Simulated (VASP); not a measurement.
# SrMg3 (Pm-3m) in VASP: notebook, part 2 of 2

VASP 6.6.1.

### Step 4. Single point, PBEsol

This run uses another cell than the first one, of 30.02 Å³/atom, 1.020 times its volume.

Contents of INCAR:

```
SYSTEM = SrMg3
ALGO = Normal
EDIFF = 1E-6
ENCUT = 520
GGA = PS
ISIF = 2
ISMEAR = 1
LASPH = .TRUE.
LCHARG = .FALSE.
LREAL = .FALSE.
LWAVE = .FALSE.
NBANDS = 16
NELM = 80
PREC = Accurate
SIGMA = 0.05
```

Contents of KPOINTS:

```
k-points
0
G
  5 5 5
  0 0 0
```

Contents of POSCAR:

```
SrMg3
1.0
    4.9336198606      0.0000000000      0.0000000000
    0.0000000000      4.9336198606      0.0000000000
    0.0000000000      0.0000000000      4.9336198606
Sr Mg
1 3
Direct
    0.0000000000      0.0000000000      0.0000000000
    0.0000000000      0.5000000000      0.5000000000
    0.5000000000      0.0000000000      0.5000000000
    0.5000000000      0.5000000000      0.0000000000
```

Potentials or basis: VASP PAW PBE potentials, release 64 (Sr_sv, Mg).

On the command line:

```sh
cat potpaw_PBE.64/Sr_sv/POTCAR potpaw_PBE.64/Mg/POTCAR > POTCAR
mpirun -np 1 vasp_std > vasp.out
```

OUTCAR:

```text
SYSTEM = SrMg3
   EDIFF = 1E-6
   ENCUT = 520
   GGA = PS
   ISIF = 2
   ISMEAR = 1
   LASPH = .TRUE.
   LREAL = .FALSE.
   NELM = 80
   PREC = Accurate

 ion  position               nearest neighbor table
   1  0.000  0.000  0.000-   2 3.49   3 3.49   4 3.49   2 3.49   3 3.49   2 3.49   4 3.49   2 3.49
                             3 3.49   4 3.49   3 3.49   4 3.49
   2  0.000  0.500  0.500-   1 3.49   3 3.49   4 3.49   1 3.49   4 3.49   1 3.49   3 3.49   1 3.49
                             3 3.49   4 3.49   4 3.49   3 3.49
   3  0.500  0.000  0.500-   1 3.49   2 3.49   4 3.49   1 3.49   4 3.49   2 3.49   4 3.49   4 3.49
                             1 3.49   2 3.49   1 3.49   2 3.49
   4  0.500  0.500  0.000-   1 3.49   2 3.49   3 3.49   2 3.49   3 3.49   1 3.49   3 3.49   3 3.49
                             1 3.49   2 3.49   2 3.49   1 3.49

  LATTYP: Found a simple cubic cell.
 ALAT       =     4.9336198606

  Lattice vectors:

 A1 = (   4.9336198606,   0.0000000000,   0.0000000000)
 A2 = (   0.0000000000,   4.9336198606,   0.0000000000)
 A3 = (   0.0000000000,   0.0000000000,   4.9336198606)

Analysis of symmetry for initial positions (statically):
=====================================================================
 Subroutine PRICEL returns:
 Original cell was already a primitive cell.

 Routine SETGRP: Setting up the symmetry group for a
 simple cubic supercell.

 Subroutine GETGRP returns: Found 48 space group operations
 (whereof 48 operations were pure point group operations)
 out of a pool of 48 trial point group operations.

The static configuration has the point symmetry O_h .

Analysis of symmetry for dynamics (positions and initial velocities):
=====================================================================
 Subroutine PRICEL returns:
 Original cell was already a primitive cell.

[... 114 lines left out ...]
   IMIX   =      4    mixing-type and parameters
     AMIX     =   0.40;   BMIX     =  1.00
     AMIX_MAG =   1.60;   BMIX_MAG =  1.00
  volume/ion in A,a.u.               =      30.02       202.60
  Fermi-wavevector in a.u.,A,eV,Ry     =   0.836147  1.580088  9.512395  0.699141
  Thomas-Fermi vector in A             =   1.949823
   LORBIT       =      0    0 simple, 1 ext, 2 COOP (PROOUT), +10 PAW based schemes
   GGA     = PS    functional components
   LHFCALC =     F    Hartree Fock is set to
   AEXX    =    0.0000 exact exchange contribution
   IVDW    =     0    specifies the selected vdW correction
   LEPSILON=     F    determine dielectric tensor
   LRPA    =     F    only Hartree local field effects (RPA)
 non-spin polarized calculation
 Methfessel and Paxton  Order N= 1 SIGMA  =   0.05
  energy-cutoff  :      520.00
  volume of cell :      120.09
 maximum number of plane-waves:      3244
 NGX is ok and might be reduce to    40
   NGX = 19   NGY = 19   NGZ = 19

 number of electron      16.0000001 magnetization

 Free energy of the ion-electron system (eV)
  ---------------------------------------------------
  ext. energy  EPLUGINS =         0.00000000
  ---------------------------------------------------
  free energy    TOTEN  =        -6.92046421 eV

  energy without entropy =       -6.91922163  energy(sigma->0) =       -6.92005002

 E-fermi :   1.9919     XC(G=0):  -8.2098

 val. band max:        1.9058450370   @ k =   0.4000   0.4000   0.4000
 cond. band min:       2.0072620771   @ k =   0.4000   0.2000   0.0000
 fundamental gap:      0.1014170401
 Fermi energy:         1.9918573933

 k-point     1 :       0.0000    0.0000    0.0000
  band No.  band energies     occupation
      1     -33.5875      2.00000
      2     -15.6593      2.00000
      3     -15.6593      2.00000
      4     -15.6593      2.00000
      5      -3.5995      2.00000
      6       1.3843      2.00000
[... 167 lines left out ...]
      3     -15.6822      2.00000
      4     -15.6822      2.00000
      5      -0.8099      2.00000
      6       0.0915      2.00000
[... 8 lines left out ...]
     15       7.6617      0.00000
     16       7.6664      0.00000

------------------------ aborting loop because EDIFF is reached ----------------------------------------

  FORCE on cell =-STRESS in cart. coord.  units (eV):
  Direction    XX          YY          ZZ          XY          YZ          ZX
  --------------------------------------------------------------------------------------
  -------------------------------------------------------------------------------------
  Total       -0.3978604     -0.3978604     -0.3978604     -0.0000000      0.0000000     -0.0000000
  in kB       -5.3081629     -5.3081629     -5.3081629     -0.0000000      0.0000000     -0.0000000
  external PRESSURE =      -5.3081629 kB  Pullay stress =       0.0000000 kB

 VOLUME and BASIS-vectors are now :
 -----------------------------------------------------------------------------
  energy-cutoff  :      520.00
  volume of cell :      120.09
      direct lattice vectors                 reciprocal lattice vectors
     4.933619861  0.000000000  0.000000000     0.202690930  0.000000000  0.000000000
     0.000000000  4.933619861  0.000000000     0.000000000  0.202690930  0.000000000
     0.000000000  0.000000000  4.933619861     0.000000000  0.000000000  0.202690930

 POSITION                                       TOTAL-FORCE (eV/Angst)
 -----------------------------------------------------------------------------------
      0.00000      0.00000      0.00000         0.000000      0.000000      0.000000
      0.00000      2.46681      2.46681         0.000000      0.000000      0.000000
      2.46681      0.00000      2.46681         0.000000      0.000000      0.000000
      2.46681      2.46681      0.00000         0.000000      0.000000      0.000000
 -----------------------------------------------------------------------------------
    total drift:                               -0.000000     -0.000000      0.000000

  FREE ENERGIE OF THE ION-ELECTRON SYSTEM (eV)
  ---------------------------------------------------
  free  energy   TOTEN  =        -6.9204642103 eV

  energy  without entropy=       -6.9192216335  energy(sigma->0) =       -6.92005002
```

OSZICAR:

```text
N       E                     dE             d eps       ncg     rms          rms(c)
DAV:   1     0.480676790047E+02    0.48068E+02   -0.58478E+03   320   0.799E+02
DAV:   2    -0.395394828535E+01   -0.52022E+02   -0.49131E+02   424   0.143E+02
DAV:   3    -0.699858501515E+01   -0.30446E+01   -0.30136E+01   536   0.268E+01
DAV:   4    -0.704910924474E+01   -0.50524E-01   -0.50456E-01   400   0.349E+00
DAV:   5    -0.705069842167E+01   -0.15892E-02   -0.15891E-02   504   0.469E-01    0.217E+01
DAV:   6    -0.694625148900E+01    0.10445E+00   -0.11711E-01   440   0.166E+00    0.107E+01
DAV:   7    -0.692282659125E+01    0.23425E-01   -0.74204E-02   464   0.146E+00    0.134E+00
DAV:   8    -0.692073044659E+01    0.20961E-02   -0.52426E-03   376   0.446E-01    0.421E-01
DAV:   9    -0.692046341392E+01    0.26703E-03   -0.15236E-03   472   0.199E-01    0.183E-01
DAV:  10    -0.692045859537E+01    0.48186E-05   -0.82444E-05   408   0.554E-02    0.227E-02
DAV:  11    -0.692046500050E+01   -0.64051E-05   -0.65000E-06   440   0.184E-02    0.309E-02
DAV:  12    -0.692046421032E+01    0.79018E-06   -0.97450E-07   256   0.655E-03
   1 F= -.69204642E+01 E0= -.69200500E+01  d E =-.124258E-02
```

Run time: 20 s. Hardware: 1 thread of AMD EPYC 9R45 (Zen 5), shared host; peak memory 0.2 GiB.

Results:

```
Free energy            : -6.9205 eV
Pressure               : -0.5 GPa
Band gap on the k mesh : zero (band 8 reaches 2.42 eV, above the bottom of band 9 at 1.66 eV)
```

Levels at points of the mesh, in eV from the Fermi level:
```csv
k point,band 4,band 5,band 6,band 7,band 8,band 9,band 10,band 11
"(0.00, 0.00, 0.00)",-17.65,-5.59,-0.61,-0.61,0.42,0.42,0.42,2.30
```

Caveat: the PAW data sets were made with another functional, which shifts forces and pressure a little.

### Step 5. The runs side by side

| cell | gap on the mesh (eV) | pressure (GPa) |
| --- | --- | --- |
| a = 4.901 Å, 4 atoms | none | 0.0 |
| a = 4.868 Å, 4 atoms | none | 0.6 |
| a = 4.934 Å, 4 atoms | none | -0.5 |

Alike in all rows: task single point; level PBEsol; potentials or basis VASP PAW PBE potentials, release 64 (Sr_sv, Mg); no spin polarisation; k mesh 5 × 5 × 5; cutoff (eV) 520; smearing methfessel-paxton 0.05 eV.

Caveats: the PAW data sets were made with another functional, which shifts forces and pressure a little.

Absolute energies hang on the potentials; compare differences alone.
